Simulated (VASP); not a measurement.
# ScHg (Pm-3m) in VASP: single point with r2SCAN

Aim: the single point of ScHg with r2SCAN.

All numbers are computed with VASP 6.6.1; they aren't measurements. Logs are shortened: lines on timing, memory, paths and dates and some standing lists are left out, and cuts for length are marked.

## (1) The cell of the first run

Symmetry: Pm-3m, No. 221, cubic system. Conventional cell: a = 3.568 Å, b = 3.568 Å, c = 3.568 Å, α = 90.00°, β = 90.00°, γ = 90.00°. Within 4.1 Å of Sc (site symmetry m-3m) lie 8 Hg at 3.09 Å and 6 Sc at 3.57 Å. Within 4.1 Å of Hg (site symmetry m-3m) lie 8 Sc at 3.09 Å and 6 Hg at 3.57 Å.

## (2) Single point, r2SCAN

POSCAR reads:

```
ScHg
1.0
    3.5682230000      0.0000000000      0.0000000000
    0.0000000000      3.5682230000      0.0000000000
    0.0000000000      0.0000000000      3.5682230000
Sc Hg
1 1
Direct
    0.5000000000      0.5000000000      0.5000000000
    0.0000000000      0.0000000000      0.0000000000
```

INCAR.step1 reads:

```
SYSTEM = ScHg
PREC = Accurate
ENCUT = 550
ISMEAR = -1
SIGMA = 0.1
LREAL = .FALSE.
LASPH = .TRUE.
NELM = 120
NBANDS = 18
GGA = PE
ALGO = Normal
EDIFF = 1E-5
LWAVE = .TRUE.
LCHARG = .FALSE.
GGA_COMPAT = .FALSE.
```

INCAR.step2 reads:

```
SYSTEM = ScHg
PREC = Accurate
ENCUT = 550
EDIFF = 1E-6
ISMEAR = -1
SIGMA = 0.1
LREAL = .FALSE.
LASPH = .TRUE.
NELM = 120
ALGO = Normal
ISIF = 2
LWAVE = .FALSE.
LCHARG = .FALSE.
METAGGA = R2SCAN
LMIXTAU = .TRUE.
NBANDS = 18
ISTART = 1
GGA_COMPAT = .FALSE.
```

KPOINTS reads:

```
regular mesh
0
G
  9 9 9
  0 0 0
```

Potentials or basis: VASP PAW PBE potentials, release 64 (Sc_sv, Hg).

Command:

```console
cat potpaw_PBE.64/Sc_sv/POTCAR potpaw_PBE.64/Hg/POTCAR > POTCAR
cp INCAR.step1 INCAR
mpirun -np 1 vasp_std > vasp.out
cp INCAR.step2 INCAR
mpirun -np 1 vasp_std > vasp.out
```

OUTCAR:

```text
SYSTEM = ScHg
   PREC = Accurate
   ENCUT = 550
   EDIFF = 1E-6
   ISMEAR = -1
   LREAL = .FALSE.
   LASPH = .TRUE.
   NELM = 120
   ISIF = 2
   METAGGA = R2SCAN
   ISTART = 1

 ion  position               nearest neighbor table
   1  0.500  0.500  0.500-   2 3.09   2 3.09   2 3.09   2 3.09   2 3.09   2 3.09   2 3.09   2 3.09

   2  0.000  0.000  0.000-   1 3.09   1 3.09   1 3.09   1 3.09   1 3.09   1 3.09   1 3.09   1 3.09

  LATTYP: Found a simple cubic cell.
 ALAT       =     3.5682230000

  Lattice vectors:

 A1 = (   3.5682230000,   0.0000000000,   0.0000000000)
 A2 = (   0.0000000000,   3.5682230000,   0.0000000000)
 A3 = (   0.0000000000,   0.0000000000,   3.5682230000)

Analysis of symmetry for initial positions (statically):
=====================================================================
 Subroutine PRICEL returns:
 Original cell was already a primitive cell.

 Routine SETGRP: Setting up the symmetry group for a
 simple cubic supercell.

 Subroutine GETGRP returns: Found 48 space group operations
 (whereof 48 operations were pure point group operations)
 out of a pool of 48 trial point group operations.

The static configuration has the point symmetry O_h .

Analysis of symmetry for dynamics (positions and initial velocities):
=====================================================================
 Subroutine PRICEL returns:
 Original cell was already a primitive cell.

 Routine SETGRP: Setting up the symmetry group for a
 simple cubic supercell.

 Subroutine GETGRP returns: Found 48 space group operations
 (whereof 48 operations were pure point group operations)
 out of a pool of 48 trial point group operations.

The dynamic configuration has the point symmetry O_h .

 Subroutine INISYM returns: Found 48 space group operations
 (whereof 48 operations are pure point group operations),
 and found     1 'primitive' translations

----------------------------------------------------------------------------------------

                                     Primitive cell

  volume of cell :      45.4314

  direct lattice vectors                    reciprocal lattice vectors
     3.568223000  0.000000000  0.000000000     0.280251543  0.000000000  0.000000000
     0.000000000  3.568223000  0.000000000     0.000000000  0.280251543  0.000000000
     0.000000000  0.000000000  3.568223000     0.000000000  0.000000000  0.280251543

  length of vectors
     3.568223000  3.568223000  3.568223000     0.280251543  0.280251543  0.280251543

  position of ions in fractional coordinates (direct lattice)
     0.500000000  0.500000000  0.500000000
     0.000000000  0.000000000  0.000000000

  ion indices of the primitive-cell ions
   primitive index   ion index
                 1           1
                 2           2

----------------------------------------------------------------------------------------

 KPOINTS: regular mesh

Automatic generation of k-mesh.
 Grid dimensions read from file:
 generate k-points for:    9    9    9

 Generating k-lattice:

  Cartesian coordinates                     Fractional coordinates (reciprocal lattice)
     0.031139060  0.000000000  0.000000000     0.111111111  0.000000000  0.000000000
     0.000000000  0.031139060  0.000000000     0.000000000  0.111111111  0.000000000
     0.000000000  0.000000000  0.031139060     0.000000000  0.000000000  0.111111111

  Length of vectors
     0.031139060  0.031139060  0.031139060

  Shift w.r.t. Gamma in fractional coordinates (k-lattice)
     0.000000000  0.000000000  0.000000000

 Subroutine IBZKPT returns following result:
 ===========================================

 Found     35 irreducible k-points:

 Following reciprocal coordinates:
            Coordinates               Weight
  0.000000  0.000000  0.000000      1.000000
  0.111111  0.000000  0.000000      6.000000
  0.222222  0.000000  0.000000      6.000000
  0.333333  0.000000  0.000000      6.000000
  0.444444  0.000000  0.000000      6.000000
  0.111111  0.111111  0.000000     12.000000
[... 16 lines left out ...]
  0.333333  0.333333  0.111111     24.000000
  0.444444  0.333333  0.111111     48.000000
 [... further k-points ...]
   k-points           NKPTS =     35   k-points in BZ     NKDIM =     35   number of bands    NBANDS=     18
   number of dos      NEDOS =    301   number of ions     NIONS =      2
   total plane-waves  NPLWV =  21952
   dimension x,y,z NGX =    28 NGY =   28 NGZ =   28
   dimension x,y,z NGXF=    56 NGYF=   56 NGZF=   56
   ions per type =               1   1
   NGX,Y,Z   is equivalent  to a cutoff of  13.05, 13.05, 13.05 a.u.
   NGXF,Y,Z  is equivalent  to a cutoff of  26.09, 26.09, 26.09 a.u.
 SYSTEM =  ScHg
   PREC   = accura    normal or accurate (medium, high low for compatibility)
   ISTART =      1    job   : 0-new  1-cont  2-samecut
   ICHARG =      0    charge: 1-file 2-atom 10-const
   ISPIN  =      1    spin polarized calculation?
   LNONCOLLINEAR =      F non collinear calculations
   LSORBIT =      F    spin-orbit coupling
   LASPH  =      T    aspherical Exc in radial PAW
   ENCUT  =  550.0 eV  40.42 Ry    6.36 a.u.   6.82  6.82  6.82*2*pi/ulx,y,z
   NELM   =    120;   NELMIN=  2; NELMDL=  0     # of ELM steps
   EDIFF  = 0.1E-05   stopping-criterion for ELM
   LREAL  =      F    real-space projection
   EDIFFG = 0.1E-04   stopping-criterion for IOM
   NSW    =      0    number of steps for IOM
   IBRION =     -1    ionic relax: 0-MD 1-quasi-New 2-CG
   NFREE  =      0    steps in history (QN), initial steepest desc. (CG)
   ISIF   =      2    stress and relaxation
   ISYM   =      2    0-nonsym 1-usesym 2-fastsym
   POTIM  = 0.5000    time-step for ionic-motion
   TEBEG  =    0.0;   TEEND  =   0.0 temperature during run
   PSTRESS=    0.0 pullay stress
   NELECT =      23.0000    total number of electrons
   NUPDOWN=      -1.0000    fix difference up-down
   EMIN   =  10.00;   EMAX   =-10.00  energy-range for DOS
   EFERMI =   0.00;   METHOD = LEGACY
   ISMEAR =    -1;   SIGMA  =   0.10  broadening in eV -4-tet -1-fermi 0-gaus
   EFERMI_NEDOS =   21; number of points for ismear=-14 and -15
   IALGO  =     38    algorithm
   IMIX   =      4    mixing-type and parameters
     AMIX     =   0.40;   BMIX     =  1.00
     AMIX_MAG =   1.60;   BMIX_MAG =  1.00
  volume/ion in A,a.u.               =      22.72       153.29
  Fermi-wavevector in a.u.,A,eV,Ry     =   1.304764  2.465647 23.162699  1.702410
  Thomas-Fermi vector in A             =   2.435678
   LORBIT       =      0    0 simple, 1 ext, 2 COOP (PROOUT), +10 PAW based schemes
   METAGGA = R2SCAN    functional components
   LHFCALC =     F    Hartree Fock is set to
   AEXX    =    0.0000 exact exchange contribution
   IVDW    =     0    specifies the selected vdW correction
   LEPSILON=     F    determine dielectric tensor
   LRPA    =     F    only Hartree local field effects (RPA)
 non-spin polarized calculation
  energy-cutoff  :      550.00
  volume of cell :       45.43
 maximum number of plane-waves:      1357
 NGX is ok and might be reduce to    28
   NGX = 13   NGY = 13   NGZ = 13

 number of electron      23.0000005 magnetization

 Free energy of the ion-electron system (eV)
  ---------------------------------------------------
  ext. energy  EPLUGINS =         0.00000000
  ---------------------------------------------------
  free energy    TOTEN  =       -61.72520837 eV

  energy without entropy =      -61.66631759  energy(sigma->0) =      -61.69576298

 E-fermi :   4.0625     XC(G=0): -11.4926

 val. band max:        4.0362604512   @ k =   0.2222   0.2222   0.2222
 cond. band min:       4.1453363560   @ k =   0.3333   0.2222   0.0000
 fundamental gap:      0.1090759048
 Fermi energy:         4.0624969345

 k-point     1 :       0.0000    0.0000    0.0000
  band No.  band energies     occupation
      1     -48.4786      2.00000
      2     -26.0724      2.00000
      3     -26.0724      2.00000
      4     -26.0724      2.00000
      5      -4.6592      2.00000
      6      -4.1167      2.00000
[... 10 lines left out ...]
     17       8.8986      0.00000
     18       8.8986      0.00000

 k-point     2 :       0.1111    0.0000    0.0000
  band No.  band energies     occupation
      1     -48.4779      2.00000
      2     -26.0834      2.00000
      3     -26.0716      2.00000
      4     -26.0716      2.00000
      5      -4.4917      2.00000
      6      -4.0978      2.00000
[... 10 lines left out ...]
     17       9.4234      0.00000
     18       9.4234      0.00000

 k-point     3 :       0.2222    0.0000    0.0000
  band No.  band energies     occupation
      1     -48.4759      2.00000
      2     -26.1111      2.00000
      3     -26.0697      2.00000
      4     -26.0697      2.00000
      5      -4.1672      2.00000
      6      -4.0496      2.00000
[... 10 lines left out ...]
     17      10.5987      0.00000
     18      10.5987      0.00000

 k-point     4 :       0.3333    0.0000    0.0000
  band No.  band energies     occupation
      1     -48.4737      2.00000
      2     -26.1425      2.00000
      3     -26.0675      2.00000
      4     -26.0675      2.00000
      5      -3.9934      2.00000
      6      -3.9828      2.00000
[... 10 lines left out ...]
     17      12.0693      0.00000
     18      12.0693      0.00000

 k-point     5 :       0.4444    0.0000    0.0000
  band No.  band energies     occupation
      1     -48.4722      2.00000
      2     -26.1629      2.00000
      3     -26.0660      2.00000
      4     -26.0660      2.00000
      5      -3.9561      2.00000
      6      -3.8908      2.00000
[... 10 lines left out ...]
     17      13.5802      0.00000
     18      13.5805      0.00000

 k-point     6 :       0.1111    0.1111    0.0000
  band No.  band energies     occupation
      1     -48.4771      2.00000
      2     -26.0834      2.00000
      3     -26.0816      2.00000
      4     -26.0708      2.00000
      5      -4.3301      2.00000
      6      -4.0431      2.00000
[... 10 lines left out ...]
     17       8.4900      0.00000
     18       9.8355      0.00000

 k-point     7 :       0.2222    0.1111    0.0000
  band No.  band energies     occupation
      1     -48.4752      2.00000
      2     -26.1100      2.00000
      3     -26.0802      2.00000
      4     -26.0688      2.00000
      5      -4.0858      2.00000
      6      -3.9640      2.00000
[... 10 lines left out ...]
     17       9.4795      0.00000
     18      10.8563      0.00000

 k-point     8 :       0.3333    0.1111    0.0000
  band No.  band energies     occupation
      1     -48.4730      2.00000
      2     -26.1410      2.00000
      3     -26.0777      2.00000
      4     -26.0665      2.00000
      5      -3.9855      2.00000
      6      -3.8674      2.00000
[... 10 lines left out ...]
     17      10.5918      0.00000
     18      12.2077      0.00000
[... 229 lines left out ...]
     17      11.0707      0.00000
     18      12.3174      0.00000

 k-point    20 :       0.2222    0.2222    0.1111
  band No.  band energies     occupation
      1     -48.4725      2.00000
      2     -26.1077      2.00000
      3     -26.1040      2.00000
      4     -26.0769      2.00000
      5      -3.9073      2.00000
      6      -3.7018      2.00000
[... 10 lines left out ...]
     17       8.2898      0.00000
     18      10.4172      0.00000

 k-point    21 :       0.3333    0.2222    0.1111
  band No.  band energies     occupation
      1     -48.4704      2.00000
      2     -26.1360      2.00000
      3     -26.1025      2.00000
      4     -26.0742      2.00000
      5      -3.8649      2.00000
      6      -3.7868      2.00000
[... 10 lines left out ...]
     17       8.8788      0.00000
     18      11.2717      0.00000

 k-point    22 :       0.4444    0.2222    0.1111
  band No.  band energies     occupation
      1     -48.4690      2.00000
      2     -26.1554      2.00000
      3     -26.1004      2.00000
      4     -26.0724      2.00000
      5      -3.8521      2.00000
      6      -3.8310      2.00000
[... 10 lines left out ...]
     17       9.4664      0.00000
     18      12.0756      0.00000

 k-point    23 :       0.3333    0.3333    0.1111
  band No.  band energies     occupation
      1     -48.4683      2.00000
      2     -26.1332      2.00000
      3     -26.1303      2.00000
      4     -26.0712      2.00000
      5      -3.9338      2.00000
      6      -3.8407      2.00000
[... 10 lines left out ...]
     17       8.1246      0.00000
     18      11.5705      0.00000

 k-point    24 :       0.4444    0.3333    0.1111
  band No.  band energies     occupation
      1     -48.4669      2.00000
      2     -26.1507      2.00000
      3     -26.1290      2.00000
      4     -26.0694      2.00000
      5      -4.0187      2.00000
      6      -3.8327      2.00000
[... 10 lines left out ...]
     17       8.2568      0.00000
     18      10.6740      0.00000

 [... further k-points ...]

------------------------ aborting loop because EDIFF is reached ----------------------------------------

  FORCE on cell =-STRESS in cart. coord.  units (eV):
  Direction    XX          YY          ZZ          XY          YZ          ZX
  --------------------------------------------------------------------------------------
  -------------------------------------------------------------------------------------
  Total       -1.1529370     -1.1529370     -1.1529370     -0.0000000     -0.0000000      0.0000000
  in kB      -40.6593277    -40.6593277    -40.6593277     -0.0000000     -0.0000000      0.0000000
  external PRESSURE =     -40.6593277 kB  Pullay stress =       0.0000000 kB

 VOLUME and BASIS-vectors are now :
 -----------------------------------------------------------------------------
  energy-cutoff  :      550.00
  volume of cell :       45.43
      direct lattice vectors                 reciprocal lattice vectors
     3.568223000  0.000000000  0.000000000     0.280251543  0.000000000  0.000000000
     0.000000000  3.568223000  0.000000000     0.000000000  0.280251543  0.000000000
     0.000000000  0.000000000  3.568223000     0.000000000  0.000000000  0.280251543

 POSITION                                       TOTAL-FORCE (eV/Angst)
 -----------------------------------------------------------------------------------
      1.78411      1.78411      1.78411         0.000000      0.000000      0.000000
      0.00000      0.00000      0.00000         0.000000      0.000000      0.000000
 -----------------------------------------------------------------------------------
    total drift:                                0.000000      0.000000      0.000000

  FREE ENERGIE OF THE ION-ELECTRON SYSTEM (eV)
  ---------------------------------------------------
  free  energy   TOTEN  =       -61.7252083714 eV

  energy  without entropy=      -61.6663175912  energy(sigma->0) =      -61.69576298
```

Wall time 64 s (1 thread of Intel Xeon 8481C, shared host); peak memory 0.19 GiB.

What came out:

```
Free energy            : -61.7252 eV
Pressure               : -4.1 GPa
Band gap on the k mesh : zero (an odd number of electrons rules out a gap without spin polarisation)
```

Levels at points of the mesh, in eV from the Fermi level:
| k point | band 8 | band 9 | band 10 | band 11 | band 12 | band 13 | band 14 | band 15 | band 16 | band 17 |
| --- | --- | --- | --- | --- | --- | --- | --- | --- | --- | --- |
| (0.00, 0.00, 0.00) | -7.42 | -7.42 | -7.42 | 0.39 | 0.39 | 2.37 | 2.37 | 2.37 | 4.84 | 4.84 |

Caveat: the cell stands under tension; the PAW data sets were made with another functional, which shifts forces and pressure a little; spin-orbit coupling is left out, which moves the levels of the heavy elements.

The gap in the log of VASP goes by the Fermi energy; the results here count the filled bands.